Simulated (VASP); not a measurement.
# LaS (Pm-3m) in VASP: further runs

Runs on LaS. Level: PBEsol. Tasks: single point, relaxation of cell and atoms.

All numbers are computed with VASP 6.6.1; they aren't measurements. Logs are shortened: lines on timing, memory, paths and dates and some standing lists are left out, and cuts for length are marked.

## Step 1: The cell of the first run

It takes space group Pm-3m (No. 221, cubic). The conventional cell has a = 3.275 Å, b = 3.275 Å, c = 3.275 Å, α = 90.00°, β = 90.00°, γ = 90.00°. Within 3.7 Å of La (site symmetry m-3m) lie 8 S at 2.84 Å and 6 La at 3.27 Å. Within 3.7 Å of S (site symmetry m-3m) lie 8 La at 2.84 Å and 6 S at 3.27 Å.

## Step 2: Single point, PBEsol

File INCAR:

```
PREC     = Accurate       # precision mode
ENCUT    = 520            # plane-wave cutoff, eV
EDIFF    = 1E-7           # SCF threshold, eV
ISMEAR   = 0              # smearing method
SIGMA    = 0.1            # smearing width, eV
LREAL    = False          # projectors in reciprocal space
LASPH    = True           # aspherical terms in the spheres
NELM     = 100            # most SCF steps
ALGO     = Normal         # electronic algorithm
ISIF     = 2              # what is computed and relaxed
LWAVE    = False          # write WAVECAR
LCHARG   = False          # write CHGCAR
GGA      = PS             # functional
NBANDS   = 16             # bands
```

File KPOINTS:

```
Automatic mesh
0
Gamma
  16 16 16
```

File POSCAR:

```
LaS
1.0
    3.2747343906      0.0000000000      0.0000000000
    0.0000000000      3.2747343906      0.0000000000
    0.0000000000      0.0000000000      3.2747343906
La S
1 1
Direct
    0.0000000000      0.0000000000      0.0000000000
    0.5000000000      0.5000000000      0.5000000000
```

Potentials or basis: VASP PAW PBE potentials, release 64 (La, S).

Run with:

```console
cat potpaw_PBE.64/La/POTCAR potpaw_PBE.64/S/POTCAR > POTCAR
mpirun -np 1 vasp_std > vasp.out
```

OUTCAR:

```text
PREC = Accurate
   ENCUT = 520
   EDIFF = 1E-7
   ISMEAR = 0
   LREAL = False
   LASPH = True
   NELM = 100
   ISIF = 2
   GGA = PS

 ion  position               nearest neighbor table
   1  0.000  0.000  0.000-   2 2.84   2 2.84   2 2.84   2 2.84   2 2.84   2 2.84   2 2.84   2 2.84

   2  0.500  0.500  0.500-   1 2.84   1 2.84   1 2.84   1 2.84   1 2.84   1 2.84   1 2.84   1 2.84

  LATTYP: Found a simple cubic cell.
 ALAT       =     3.2747343906

  Lattice vectors:

 A1 = (   3.2747343906,   0.0000000000,   0.0000000000)
 A2 = (   0.0000000000,   3.2747343906,   0.0000000000)
 A3 = (   0.0000000000,   0.0000000000,   3.2747343906)

Analysis of symmetry for initial positions (statically):
=====================================================================
 Subroutine PRICEL returns:
 Original cell was already a primitive cell.

 Routine SETGRP: Setting up the symmetry group for a
 simple cubic supercell.

 Subroutine GETGRP returns: Found 48 space group operations
 (whereof 48 operations were pure point group operations)
 out of a pool of 48 trial point group operations.

The static configuration has the point symmetry O_h .

Analysis of symmetry for dynamics (positions and initial velocities):
=====================================================================
 Subroutine PRICEL returns:
 Original cell was already a primitive cell.

 Routine SETGRP: Setting up the symmetry group for a
 simple cubic supercell.

 Subroutine GETGRP returns: Found 48 space group operations
 (whereof 48 operations were pure point group operations)
 out of a pool of 48 trial point group operations.

The dynamic configuration has the point symmetry O_h .

 Subroutine INISYM returns: Found 48 space group operations
 (whereof 48 operations are pure point group operations),
 and found     1 'primitive' translations

----------------------------------------------------------------------------------------

                                     Primitive cell

  volume of cell :      35.1179

  direct lattice vectors                    reciprocal lattice vectors
     3.274734391  0.000000000  0.000000000     0.305368277  0.000000000  0.000000000
     0.000000000  3.274734391  0.000000000     0.000000000  0.305368277  0.000000000
     0.000000000  0.000000000  3.274734391     0.000000000  0.000000000  0.305368277

  length of vectors
     3.274734391  3.274734391  3.274734391     0.305368277  0.305368277  0.305368277

  position of ions in fractional coordinates (direct lattice)
     0.000000000  0.000000000  0.000000000
     0.500000000  0.500000000  0.500000000

  ion indices of the primitive-cell ions
   primitive index   ion index
                 1           1
                 2           2

----------------------------------------------------------------------------------------

 KPOINTS: Automatic mesh

Automatic generation of k-mesh.
 Grid dimensions read from file:
 generate k-points for:   16   16   16

 Generating k-lattice:

  Cartesian coordinates                     Fractional coordinates (reciprocal lattice)
     0.019085517  0.000000000  0.000000000     0.062500000  0.000000000  0.000000000
     0.000000000  0.019085517  0.000000000     0.000000000  0.062500000  0.000000000
     0.000000000  0.000000000  0.019085517     0.000000000  0.000000000  0.062500000

  Length of vectors
     0.019085517  0.019085517  0.019085517

  Shift w.r.t. Gamma in fractional coordinates (k-lattice)
     0.000000000  0.000000000  0.000000000

 Subroutine IBZKPT returns following result:
 ===========================================

 Found    165 irreducible k-points:

 Following reciprocal coordinates:
            Coordinates               Weight
  0.000000  0.000000  0.000000      1.000000
  0.062500  0.000000  0.000000      6.000000
  0.125000  0.000000  0.000000      6.000000
  0.187500  0.000000  0.000000      6.000000
  0.250000  0.000000  0.000000      6.000000
  0.312500  0.000000  0.000000      6.000000
[... 16 lines left out ...]
  0.437500  0.125000  0.000000     24.000000
  0.500000  0.125000  0.000000     12.000000
 [... further k-points ...]
   k-points           NKPTS =    165   k-points in BZ     NKDIM =    165   number of bands    NBANDS=     16
   number of dos      NEDOS =    301   number of ions     NIONS =      2
   total plane-waves  NPLWV =  13824
   dimension x,y,z NGX =    24 NGY =   24 NGZ =   24
   dimension x,y,z NGXF=    48 NGYF=   48 NGZF=   48
   ions per type =               1   1
   NGX,Y,Z   is equivalent  to a cutoff of  12.18, 12.18, 12.18 a.u.
   NGXF,Y,Z  is equivalent  to a cutoff of  24.37, 24.37, 24.37 a.u.
 SYSTEM =  unknown system
   PREC   = accura    normal or accurate (medium, high low for compatibility)
   ISTART =      0    job   : 0-new  1-cont  2-samecut
   ICHARG =      2    charge: 1-file 2-atom 10-const
   ISPIN  =      1    spin polarized calculation?
   LNONCOLLINEAR =      F non collinear calculations
   LSORBIT =      F    spin-orbit coupling
   LASPH  =      T    aspherical Exc in radial PAW
   ENCUT  =  520.0 eV  38.22 Ry    6.18 a.u.   6.09  6.09  6.09*2*pi/ulx,y,z
   NELM   =    100;   NELMIN=  2; NELMDL= -5     # of ELM steps
   EDIFF  = 0.1E-06   stopping-criterion for ELM
   LREAL  =      F    real-space projection
   EDIFFG = 0.1E-05   stopping-criterion for IOM
   NSW    =      0    number of steps for IOM
   IBRION =     -1    ionic relax: 0-MD 1-quasi-New 2-CG
   NFREE  =      0    steps in history (QN), initial steepest desc. (CG)
   ISIF   =      2    stress and relaxation
   ISYM   =      2    0-nonsym 1-usesym 2-fastsym
   POTIM  = 0.5000    time-step for ionic-motion
   TEBEG  =    0.0;   TEEND  =   0.0 temperature during run
   PSTRESS=    0.0 pullay stress
   NELECT =      17.0000    total number of electrons
   NUPDOWN=      -1.0000    fix difference up-down
   EMIN   =  10.00;   EMAX   =-10.00  energy-range for DOS
   EFERMI =   0.00;   METHOD = LEGACY
   ISMEAR =     0;   SIGMA  =   0.10  broadening in eV -4-tet -1-fermi 0-gaus
   EFERMI_NEDOS =   21; number of points for ismear=-14 and -15
   IALGO  =     38    algorithm
   IMIX   =      4    mixing-type and parameters
     AMIX     =   0.40;   BMIX     =  1.00
     AMIX_MAG =   1.60;   BMIX_MAG =  1.00
  volume/ion in A,a.u.               =      17.56       118.49
  Fermi-wavevector in a.u.,A,eV,Ry     =   1.285430  2.429110 22.481314  1.652330
  Thomas-Fermi vector in A             =   2.417565
   LORBIT       =      0    0 simple, 1 ext, 2 COOP (PROOUT), +10 PAW based schemes
   GGA     = PS    functional components
   LHFCALC =     F    Hartree Fock is set to
   AEXX    =    0.0000 exact exchange contribution
   IVDW    =     0    specifies the selected vdW correction
   LEPSILON=     F    determine dielectric tensor
   LRPA    =     F    only Hartree local field effects (RPA)
 non-spin polarized calculation
 Gauss-broadening in eV      SIGMA  =   0.10
  energy-cutoff  :      520.00
  volume of cell :       35.12
 maximum number of plane-waves:       968
   NGX = 13   NGY = 13   NGZ = 13

 number of electron      17.0000000 magnetization

 Free energy of the ion-electron system (eV)
  ---------------------------------------------------
  ext. energy  EPLUGINS =         0.00000000
  ---------------------------------------------------
  free energy    TOTEN  =       -12.98317433 eV

  energy without entropy =      -12.97779166  energy(sigma->0) =      -12.98048299

 E-fermi :  13.2922     XC(G=0): -12.0281

 val. band max:       13.2291699462   @ k =   0.5000   0.1875   0.0625
 cond. band min:      13.2976527890   @ k =   0.5000   0.3125   0.0000
 fundamental gap:      0.0684828428
 Fermi energy:        13.2921893023

 k-point     1 :       0.0000    0.0000    0.0000
  band No.  band energies     occupation
      1     -19.6651      2.00000
      2      -2.4996      2.00000
      3      -2.4996      2.00000
      4      -2.4996      2.00000
      5      -1.5149      2.00000
      6      10.6015      2.00000
[... 8 lines left out ...]
     15      16.7817      0.00000
     16      16.7817      0.00000

 k-point     2 :       0.0625    0.0000    0.0000
  band No.  band energies     occupation
      1     -19.6523      2.00000
      2      -2.8465      2.00000
      3      -2.4854      2.00000
      4      -2.4854      2.00000
      5      -1.2093      2.00000
      6      10.3432      2.00000
[... 8 lines left out ...]
     15      16.7261      0.00000
     16      16.7261      0.00000

 k-point     3 :       0.1250    0.0000    0.0000
  band No.  band energies     occupation
      1     -19.6156      2.00000
      2      -3.4639      2.00000
      3      -2.4447      2.00000
      4      -2.4447      2.00000
      5      -0.7013      2.00000
      6       9.7956      2.00000
[... 8 lines left out ...]
     15      16.6151      0.00000
     16      16.6151      0.00000

 k-point     4 :       0.1875    0.0000    0.0000
  band No.  band energies     occupation
      1     -19.5596      2.00000
      2      -4.1090      2.00000
      3      -2.3825      2.00000
      4      -2.3825      2.00000
      5      -0.1962      2.00000
      6       9.0902      2.00000
[... 8 lines left out ...]
     15      16.5216      0.00000
     16      16.5216      0.00000
[... 324 lines left out ...]
 k-point    22 :       0.3750    0.1250    0.0000
  band No.  band energies     occupation
      1     -19.3176      2.00000
      2      -5.4880      2.00000
      3      -2.6613      2.00000
      4      -2.1192      2.00000
      5       0.9750      2.00000
      6       7.2191      2.00000
[... 8 lines left out ...]
     15      16.3425      0.00000
     16      16.4668      0.00000

 k-point    23 :       0.4375    0.1250    0.0000
  band No.  band energies     occupation
      1     -19.2773      2.00000
      2      -5.7267      2.00000
      3      -2.5854      2.00000
      4      -2.0749      2.00000
      5       1.0997      2.00000
      6       6.9549      2.00000
[... 8 lines left out ...]
     15      16.3758      0.00000
     16      16.4648      0.00000

 k-point    24 :       0.5000    0.1250    0.0000
  band No.  band energies     occupation
      1     -19.2630      2.00000
      2      -5.8084      2.00000
      3      -2.5577      2.00000
      4      -2.0592      2.00000
      5       1.1419      2.00000
      6       6.8650      2.00000
[... 8 lines left out ...]
     15      16.3901      0.00000
     16      16.4655      0.00000

 [... further k-points ...]

------------------------ aborting loop because EDIFF is reached ----------------------------------------

  FORCE on cell =-STRESS in cart. coord.  units (eV):
  Direction    XX          YY          ZZ          XY          YZ          ZX
  --------------------------------------------------------------------------------------
  -------------------------------------------------------------------------------------
  Total        6.5696031      6.5696031      6.5696031     -0.0000000      0.0000000     -0.0000000
  in kB      299.7239686    299.7239686    299.7239686     -0.0000000      0.0000000     -0.0000000
  external PRESSURE =     299.7239686 kB  Pullay stress =       0.0000000 kB

 VOLUME and BASIS-vectors are now :
 -----------------------------------------------------------------------------
  energy-cutoff  :      520.00
  volume of cell :       35.12
      direct lattice vectors                 reciprocal lattice vectors
     3.274734391  0.000000000  0.000000000     0.305368277  0.000000000  0.000000000
     0.000000000  3.274734391  0.000000000     0.000000000  0.305368277  0.000000000
     0.000000000  0.000000000  3.274734391     0.000000000  0.000000000  0.305368277

 POSITION                                       TOTAL-FORCE (eV/Angst)
 -----------------------------------------------------------------------------------
      0.00000      0.00000      0.00000         0.000000      0.000000      0.000000
      1.63737      1.63737      1.63737         0.000000      0.000000      0.000000
 -----------------------------------------------------------------------------------
    total drift:                               -0.000000      0.000000     -0.000000

  FREE ENERGIE OF THE ION-ELECTRON SYSTEM (eV)
  ---------------------------------------------------
  free  energy   TOTEN  =       -12.9831743328 eV

  energy  without entropy=      -12.9777916562  energy(sigma->0) =      -12.98048299
```

It took 29 s on 1 thread of Intel Xeon 6975P-C (Granite Rapids), shared host; peak memory 0.23 GiB.

Results:

- Free energy: -12.9832 eV
- Pressure: 30.0 GPa
- Band gap on the k mesh: zero (an odd number of electrons rules out a gap without spin polarisation)

Caveat: the cell stands under pressure; the PAW data sets were made with another functional, which shifts forces and pressure a little; spin-orbit coupling is left out, which moves the levels of the heavy elements.

(Continued in part 2 of 3.)
